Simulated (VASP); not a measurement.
# NbWS4 (P-6m2) in VASP: a series of runs

The runs below take NbWS4 through relaxation of cell and atoms, with PBE.

All numbers are computed with VASP 6.6.1; they aren't measurements. Logs are shortened: lines on timing, memory, paths and dates and some standing lists are left out, and cuts for length are marked.

## 1. Starting point

It takes space group P-6m2 (No. 187, hexagonal). Conventional cell: a = 3.269 Å, b = 3.269 Å, c = 13.285 Å, α = 90.00°, β = 90.00°, γ = 120.00°. Nb (site symmetry -6m2) has 6 S at 2.46 Å as nearest neighbours. W (site symmetry -6m2) has 6 S at 2.44 Å as nearest neighbours. S (site symmetry 3m) is surrounded by 3 Nb at 2.46 Å. S (site symmetry 3m) has 3 W at 2.44 Å as nearest neighbours.

The cell was built by a generator and needn't be a form met in nature.

## 2. Relaxation of cell and atoms, PBE

File INCAR:

```
SYSTEM = NbWS4
ALGO = Normal
EDIFF = 1E-6
EDIFFG = -0.01
ENCUT = 520
GGA = PE
IBRION = 2
ISIF = 3
ISMEAR = 0
KPAR = 4
LASPH = .True.
LCHARG = .False.
LREAL = .False.
LWAVE = .False.
NELM = 120
NSW = 90
PREC = Accurate
SIGMA = 0.1
```

File KPOINTS:

```
k-points
0
Gamma
  10 10 4
  0 0 0
```

File POSCAR:

```
NbWS4
1.0
    3.2688589700      0.0000000000      0.0000000000
   -1.6344294900      2.8309149100      0.0000000000
    0.0000000000      0.0000000000     13.2850000000
Nb W S
1 1 4
Direct
    0.0000000000      0.0000000000      0.0000000000
    0.0000000000      0.0000000000      0.5000000000
    0.3333333300      0.6666666700      0.8808430600
    0.3333333300      0.6666666700      0.1191569400
    0.6666666700      0.3333333300      0.6161083900
    0.6666666700      0.3333333300      0.3838916100
```

Potentials or basis: VASP PAW PBE potentials, release 64 (Nb_sv, W_sv, S).

Run with:

```
> cat potpaw_PBE.64/Nb_sv/POTCAR potpaw_PBE.64/W_sv/POTCAR potpaw_PBE.64/S/POTCAR > POTCAR
> mpirun -np 4 vasp_std > vasp.out
```

OUTCAR:

```text
SYSTEM = NbWS4
   EDIFF = 1E-6
   EDIFFG = -0.01
   ENCUT = 520
   GGA = PE
   IBRION = 2
   ISIF = 3
   ISMEAR = 0
   LASPH = .True.
   LREAL = .False.
   NELM = 120
   NSW = 90
   PREC = Accurate

 ion  position               nearest neighbor table
   1  0.000  0.000  0.000-   3 2.46   4 2.46   3 2.46   4 2.46   3 2.46   4 2.46
   2  0.000  0.000  0.500-   5 2.44   6 2.44   5 2.44   6 2.44   5 2.44   6 2.44
   3  0.333  0.667  0.881-   1 2.46   1 2.46   1 2.46
   4  0.333  0.667  0.119-   1 2.46   1 2.46   1 2.46
   5  0.667  0.333  0.616-   2 2.44   2 2.44   2 2.44
   6  0.667  0.333  0.384-   2 2.44   2 2.44   2 2.44

  LATTYP: Found a hexagonal cell.
 ALAT       =     3.2688589700
 C/A-ratio  =     4.0641092571

  Lattice vectors:

 A1 = (   3.2688589700,   0.0000000000,   0.0000000000)
 A2 = (  -1.6344294900,   2.8309149100,   0.0000000000)
 A3 = (   0.0000000000,   0.0000000000,  13.2850000000)

Analysis of symmetry for initial positions (statically):
=====================================================================
 Subroutine PRICEL returns:
 Original cell was already a primitive cell.

 Routine SETGRP: Setting up the symmetry group for a
 hexagonal supercell.

 Subroutine GETGRP returns: Found 12 space group operations
 (whereof 12 operations were pure point group operations)
 out of a pool of 24 trial point group operations.

The static configuration has the point symmetry D_3h.

Analysis of symmetry for dynamics (positions and initial velocities):
=====================================================================
 Subroutine PRICEL returns:
 Original cell was already a primitive cell.

 Routine SETGRP: Setting up the symmetry group for a
 hexagonal supercell.

 Subroutine GETGRP returns: Found 12 space group operations
 (whereof 12 operations were pure point group operations)
 out of a pool of 24 trial point group operations.

The dynamic configuration has the point symmetry D_3h.

 Subroutine INISYM returns: Found 12 space group operations
 (whereof 12 operations are pure point group operations),
 and found     1 'primitive' translations

----------------------------------------------------------------------------------------

                                     Primitive cell

  volume of cell :     122.9376

  direct lattice vectors                    reciprocal lattice vectors
     3.268858970  0.000000000  0.000000000     0.305917144  0.176621346  0.000000000
    -1.634429490  2.830914910  0.000000000     0.000000000  0.353242691  0.000000000
     0.000000000  0.000000000 13.285000000     0.000000000  0.000000000  0.075272864

  length of vectors
     3.268858970  3.268858973 13.285000000     0.353242691  0.353242691  0.075272864

  position of ions in fractional coordinates (direct lattice)
     0.000000000  0.000000000  0.000000000
     0.000000000  0.000000000  0.500000000
     0.333333330  0.666666670  0.880843060
     0.333333330  0.666666670  0.119156940
     0.666666670  0.333333330  0.616108390
     0.666666670  0.333333330  0.383891610

  ion indices of the primitive-cell ions
   primitive index   ion index
                 1           1
                 2           2
                 3           3
                 4           4
                 5           5
                 6           6

----------------------------------------------------------------------------------------

 KPOINTS: k-points

Automatic generation of k-mesh.
 Grid dimensions read from file:
 generate k-points for:   10   10    4

 Generating k-lattice:

  Cartesian coordinates                     Fractional coordinates (reciprocal lattice)
     0.030591714  0.017662135  0.000000000     0.100000000  0.000000000  0.000000000
     0.000000000  0.035324269  0.000000000     0.000000000  0.100000000  0.000000000
     0.000000000  0.000000000  0.018818216     0.000000000  0.000000000  0.250000000

  Length of vectors
     0.035324269  0.035324269  0.018818216

  Shift w.r.t. Gamma in fractional coordinates (k-lattice)
     0.000000000  0.000000000  0.000000000

 Subroutine IBZKPT returns following result:
 ===========================================

 Found     42 irreducible k-points:

 Following reciprocal coordinates:
            Coordinates               Weight
  0.000000  0.000000  0.000000      1.000000
  0.100000  0.000000  0.000000      6.000000
  0.200000  0.000000  0.000000      6.000000
  0.300000  0.000000  0.000000      6.000000
  0.400000 -0.000000  0.000000      6.000000
  0.500000  0.000000  0.000000      3.000000
[... 16 lines left out ...]
  0.300000  0.100000  0.250000     24.000000
  0.400000  0.100000  0.250000     24.000000
 [... further k-points ...]
   k-points           NKPTS =     42   k-points in BZ     NKDIM =     42   number of bands    NBANDS=     30
   number of dos      NEDOS =    301   number of ions     NIONS =      6
   total plane-waves  NPLWV =  57600
   dimension x,y,z NGX =    24 NGY =   24 NGZ =  100
   dimension x,y,z NGXF=    48 NGYF=   48 NGZF=  200
   ions per type =               1   1   4
   NGX,Y,Z   is equivalent  to a cutoff of  12.21, 12.21, 12.51 a.u.
   NGXF,Y,Z  is equivalent  to a cutoff of  24.41, 24.41, 25.03 a.u.
 SYSTEM =  NbWS4
   PREC   = accura    normal or accurate (medium, high low for compatibility)
   ISTART =      0    job   : 0-new  1-cont  2-samecut
   ICHARG =      2    charge: 1-file 2-atom 10-const
   ISPIN  =      1    spin polarized calculation?
   LNONCOLLINEAR =      F non collinear calculations
   LSORBIT =      F    spin-orbit coupling
   LASPH  =      T    aspherical Exc in radial PAW
   ENCUT  =  520.0 eV  38.22 Ry    6.18 a.u.   6.08  6.08 24.70*2*pi/ulx,y,z
   NELM   =    120;   NELMIN=  2; NELMDL= -5     # of ELM steps
   EDIFF  = 0.1E-05   stopping-criterion for ELM
   LREAL  =      F    real-space projection
   EDIFFG = -.1E-01   stopping-criterion for IOM
   NSW    =     90    number of steps for IOM
   IBRION =      2    ionic relax: 0-MD 1-quasi-New 2-CG
   NFREE  =      1    steps in history (QN), initial steepest desc. (CG)
   ISIF   =      3    stress and relaxation
   ISYM   =      2    0-nonsym 1-usesym 2-fastsym
   POTIM  = 0.5000    time-step for ionic-motion
   TEBEG  =    0.0;   TEEND  =   0.0 temperature during run
   PSTRESS=    0.0 pullay stress
   NELECT =      51.0000    total number of electrons
   NUPDOWN=      -1.0000    fix difference up-down
   EMIN   =  10.00;   EMAX   =-10.00  energy-range for DOS
   EFERMI =   0.00;   METHOD = LEGACY
   ISMEAR =     0;   SIGMA  =   0.10  broadening in eV -4-tet -1-fermi 0-gaus
   EFERMI_NEDOS =   21; number of points for ismear=-14 and -15
   IALGO  =     38    algorithm
   IMIX   =      4    mixing-type and parameters
     AMIX     =   0.40;   BMIX     =  1.00
     AMIX_MAG =   1.60;   BMIX_MAG =  1.00
  volume/ion in A,a.u.               =      20.49       138.27
  Fermi-wavevector in a.u.,A,eV,Ry     =   1.220965  2.307290 20.282975  1.490757
  Thomas-Fermi vector in A             =   2.356164
   LORBIT       =      0    0 simple, 1 ext, 2 COOP (PROOUT), +10 PAW based schemes
   GGA     = PE    functional components
   LHFCALC =     F    Hartree Fock is set to
   AEXX    =    0.0000 exact exchange contribution
   IVDW    =     0    specifies the selected vdW correction
   LEPSILON=     F    determine dielectric tensor
   LRPA    =     F    only Hartree local field effects (RPA)
 conjugate gradient relaxation of ions
 non-spin polarized calculation
 Gauss-broadening in eV      SIGMA  =   0.10
  energy-cutoff  :      520.00
  volume of cell :      122.94
 maximum number of plane-waves:      3352
   NGX = 13   NGY = 13   NGZ = 49

--------------------------------------- Ionic step        1  -------------------------------------------

 number of electron      50.9999999 magnetization

 Free energy of the ion-electron system (eV)
  ---------------------------------------------------
  ext. energy  EPLUGINS =         0.00000000
  ---------------------------------------------------
  free energy    TOTEN  =       -45.22258969 eV

  energy without entropy =      -45.20675385  energy(sigma->0) =      -45.21467177

------------------------ aborting loop because EDIFF is reached ----------------------------------------

  FORCE on cell =-STRESS in cart. coord.  units (eV):
  Direction    XX          YY          ZZ          XY          YZ          ZX
  --------------------------------------------------------------------------------------
  -------------------------------------------------------------------------------------
  Total       -0.1892018     -0.1892018      0.2941752      0.0000000     -0.0000000      0.0000000
  in kB       -2.4657634     -2.4657634      3.8338226      0.0000000     -0.0000000      0.0000000
  external PRESSURE =      -0.3659014 kB  Pullay stress =       0.0000000 kB
[... 101 lines left out ...]
  FREE ENERGIE OF THE ION-ELECTRON SYSTEM (eV)
  ---------------------------------------------------
  free  energy   TOTEN  =       -45.2234732803 eV

  energy  without entropy=      -45.2085810389  energy(sigma->0) =      -45.21602716

 E-fermi :   5.5017     XC(G=0): -10.0051

 val. band max:        5.4718343981   @ k =   0.1000   0.0000   0.5000
 cond. band min:       5.5049799400   @ k =   0.4000   0.1000   0.0000
 fundamental gap:      0.0331455419
 Fermi energy:         5.5016521481

 k-point     1 :       0.0000    0.0000    0.0000
  band No.  band energies     occupation
      1     -68.9174      2.00000
      2     -49.3372      2.00000
      3     -33.1019      2.00000
      4     -33.0204      2.00000
      5     -33.0204      2.00000
      6     -25.4531      2.00000
[... 781 lines left out ...]
     29       8.6507      0.00000
     30       9.1177      0.00000

 [... further k-points ...]

[... ionic steps 4 to 21 ...]

--------------------------------------- Ionic step       22  -------------------------------------------

 number of electron      51.0000003 magnetization

------------------------ aborting loop because EDIFF is reached ----------------------------------------

  FORCE on cell =-STRESS in cart. coord.  units (eV):
  Direction    XX          YY          ZZ          XY          YZ          ZX
  --------------------------------------------------------------------------------------
  -------------------------------------------------------------------------------------
  Total       -0.0729506     -0.0729506     -0.0752292      0.0000000      0.0000000     -0.0000000
  in kB       -0.9203538     -0.9203538     -0.9491013      0.0000000      0.0000000     -0.0000000
  external PRESSURE =      -0.9299363 kB  Pullay stress =       0.0000000 kB
[... 65 lines left out ...]
  energy  without entropy=      -45.2111602567  energy(sigma->0) =      -45.21862050

--------------------------------------- Ionic step       24  -------------------------------------------

 number of electron      51.0000003 magnetization

 Free energy of the ion-electron system (eV)
  ---------------------------------------------------
  ext. energy  EPLUGINS =         0.00000000
  ---------------------------------------------------
  free energy    TOTEN  =       -45.22613957 eV

  energy without entropy =      -45.21116312  energy(sigma->0) =      -45.21865135

 E-fermi :   5.1392     XC(G=0):  -9.7818

 val. band max:        5.0868655481   @ k =   0.1000   0.0000   0.5000
 cond. band min:       5.1444047646   @ k =   0.4000   0.1000   0.0000
 fundamental gap:      0.0575392165
 Fermi energy:         5.1392067813

 k-point     1 :       0.0000    0.0000    0.0000
  band No.  band energies     occupation
      1     -69.2542      2.00000
      2     -49.7005      2.00000
      3     -33.4365      2.00000
      4     -33.3567      2.00000
      5     -33.3567      2.00000
      6     -25.8168      2.00000
[... 781 lines left out ...]
     29       8.2928      0.00000
     30       8.7788      0.00000

 [... further k-points ...]

------------------------ aborting loop because EDIFF is reached ----------------------------------------

  FORCE on cell =-STRESS in cart. coord.  units (eV):
  Direction    XX          YY          ZZ          XY          YZ          ZX
  --------------------------------------------------------------------------------------
  -------------------------------------------------------------------------------------
  Total       -0.0010076     -0.0010076     -0.0047158      0.0000000      0.0000000      0.0000000
  in kB       -0.0127146     -0.0127146     -0.0595072      0.0000000      0.0000000      0.0000000
  external PRESSURE =      -0.0283121 kB  Pullay stress =       0.0000000 kB
[... 21 lines left out ...]
  FREE ENERGIE OF THE ION-ELECTRON SYSTEM (eV)
  ---------------------------------------------------
  free  energy   TOTEN  =       -45.2261395735 eV

  energy  without entropy=      -45.2111631177  energy(sigma->0) =      -45.21865135

 reached required accuracy - stopping structural energy minimisation
```

Run time: 17 min. Hardware: 4 MPI ranks of Intel Xeon Platinum 8375C at 2.90GHz (Ice Lake), shared host; peak memory 0.34 GiB.

What came out:

| Quantity | Value |
| --- | --- |
| Free energy | -45.2261 eV |
| Relaxed volume | 21.16 Å³/atom |
| Relaxed cell | a = 3.264 Å, b = 3.264 Å, c = 13.762 Å, α = 90.00°, β = 90.00°, γ = 120.00° |
| Space group after relaxing (to 0.05 Å) | P-6m2 (No. 187) |
| Energy gained by relaxing | 0.6 meV/atom |
| Ionic steps | 24 |
| Pressure after relaxing | 0.0 GPa |
| Band gap on the k mesh | none (metal or under the smearing width) |

Step by step:
| step | energy change (eV) | largest force (eV/Å) | pressure (GPa) | volume (Å³) |
| --- | --- | --- | --- | --- |
| 1 | 0.0000 | 0.0640 | -0.04 | 122.94 |
| 2 | -0.0009 | 0.0393 | -0.02 | 122.85 |
| 3 | -0.0009 | 0.0389 | -0.02 | 122.85 |
| 4 | -0.0010 | 0.0083 | 0.16 | 122.79 |
| 5 | -0.0010 | 0.0108 | 0.15 | 122.80 |
| 6 | -0.0010 | 0.0133 | 0.14 | 122.86 |
| 7 | -0.0012 | 0.0222 | 0.11 | 123.04 |
| 8 | -0.0014 | 0.0511 | 0.08 | 123.40 |
| 9 | -0.0016 | 0.0442 | 0.01 | 123.53 |
| 10 | -0.0018 | 0.0622 | -0.19 | 123.93 |
| 11 | -0.0020 | 0.0505 | -0.15 | 123.97 |
| 12 | -0.0024 | 0.0261 | -0.01 | 124.10 |
| 13 | -0.0023 | 0.0554 | 0.23 | 124.37 |
| 14 | -0.0025 | 0.0368 | 0.11 | 124.24 |
| 15 | -0.0025 | 0.0353 | 0.08 | 124.22 |
| 16 | -0.0026 | 0.0359 | 0.09 | 124.35 |
| 17 | -0.0029 | 0.0369 | 0.07 | 124.74 |
| 18 | -0.0032 | 0.0398 | 0.06 | 125.53 |
| 19 | -0.0031 | 0.0738 | 0.02 | 127.10 |
| 20 | -0.0032 | 0.0614 | 0.03 | 126.45 |
| 21 | -0.0035 | 0.0254 | -0.08 | 126.92 |
| 22 | -0.0035 | 0.0230 | -0.09 | 126.99 |
| 23 | -0.0035 | 0.0289 | 0.12 | 126.94 |
| 24 | -0.0035 | 0.0008 | 0.00 | 126.97 |

Final structure:
```xyz
6
Lattice="3.2640 0.0000 0.0000 -1.6320 2.8267 0.0000 0.0000 0.0000 13.7617" Properties=species:S:1:pos:R:3 pbc="T T T"
Nb    0.0000    0.0000    0.0000
W     0.0000    0.0000    6.8809
S     0.0000    1.8845   12.1727
S     0.0000    1.8845    1.5890
S     1.6320    0.9422    8.4242
S     1.6320    0.9422    5.3375
```

Caveat: this functional lacks dispersion, which binds the layers, so the pressure and a relaxed spacing across them are unreliable.

## 3. Relaxation of cell and atoms, PBE

This run uses another cell than the first one, of 21.16 Å³/atom, 1.033 times its volume.

Changes to INCAR since step 2:

```diff
@@ -2,4 +2,4 @@
 ALGO = Normal
-EDIFF = 1E-6
-EDIFFG = -0.01
+EDIFF = 1E-7
+EDIFFG = -0.005
 ENCUT = 520
@@ -15,3 +15,4 @@
 NELM = 120
-NSW = 90
+NSW = 60
+POTIM = 0.3
 PREC = Accurate
```

KPOINTS is that of step 2.

File POSCAR:

```
NbWS4                                   
1.0
    3.2639666858      0.0000000000      0.0000000000
   -1.6319833479      2.8266780676     -0.0000000000
    0.0000000000     -0.0000000000     13.7617395339
  Nb              W               S             
     1     1     4
Direct
     0.0000000000000000    0.0000000000000000    0.0000000000000000
     0.0000000000000000    0.0000000000000000    0.5000000000000000
     0.3333333300000021    0.6666666699999979    0.8845343240321307
     0.3333333300000021    0.6666666699999979    0.1154656759678690
     0.6666666699999979    0.3333333300000021    0.6121498741283239
     0.6666666699999979    0.3333333300000021    0.3878501258716762
```

Potentials or basis: VASP PAW PBE potentials, release 64 (Nb_sv, W_sv, S).

Run with:

```
> cat potpaw_PBE.64/Nb_sv/POTCAR potpaw_PBE.64/W_sv/POTCAR potpaw_PBE.64/S/POTCAR > POTCAR
> mpirun -np 4 vasp_std > vasp.out
```

Run time: 1.9 min. Hardware: 4 MPI ranks of Intel Xeon Platinum 8375C at 2.90GHz (Ice Lake), shared host; peak memory 0.33 GiB.

The run converged. Its results:

```
Free energy             : -45.2279 eV
Pressure after relaxing : 0.0 GPa
Band gap on the k mesh  : none (metal or under the smearing width)
```

Final structure:
```yaml
crystal:
  lattice:
    - [3.26397, 0.00000, 0.00000]
    - [-1.63198, 2.82668, 0.00000]
    - [0.00000, 0.00000, 13.76174]
  atoms:
    - { symbol: Nb, position: [0.00000, 0.00000, 0.00000] }
    - { symbol: W, position: [0.00000, 0.00000, 0.50000] }
    - { symbol: S, position: [0.33333, 0.66667, 0.88453] }
    - { symbol: S, position: [0.33333, 0.66667, 0.11547] }
    - { symbol: S, position: [0.66667, 0.33333, 0.61215] }
    - { symbol: S, position: [0.66667, 0.33333, 0.38785] }
```

Levels at points of the mesh, in eV from the Fermi level:
| k point | band 21 | band 22 | band 23 | band 24 | band 25 | band 26 | band 27 | band 28 | band 29 | band 30 |
| --- | --- | --- | --- | --- | --- | --- | --- | --- | --- | --- |
| (0.00, 0.00, 0.00) | -2.05 | -1.21 | -1.06 | -1.06 | -0.10 | 0.84 | 2.45 | 2.45 | 2.69 | 2.69 |
| (0.50, 0.00, 0.00) | -2.22 | -1.73 | -1.55 | -1.10 | -0.86 | -0.14 | 2.26 | 2.71 | 3.26 | 3.67 |
| (0.00, 0.00, 0.50) | -2.04 | -1.65 | -1.06 | -1.06 | 0.11 | 0.79 | 2.45 | 2.45 | 2.69 | 2.69 |
| (0.50, 0.00, 0.50) | -2.15 | -1.73 | -1.66 | -1.06 | -0.86 | -0.14 | 2.26 | 2.71 | 3.26 | 3.59 |

Caveat: the relaxation stopped at its first step, so nothing moved; this functional lacks dispersion, which binds the layers, so the pressure and a relaxed spacing across them are unreliable. Spin-orbit coupling is left out, which matters for the levels of W.
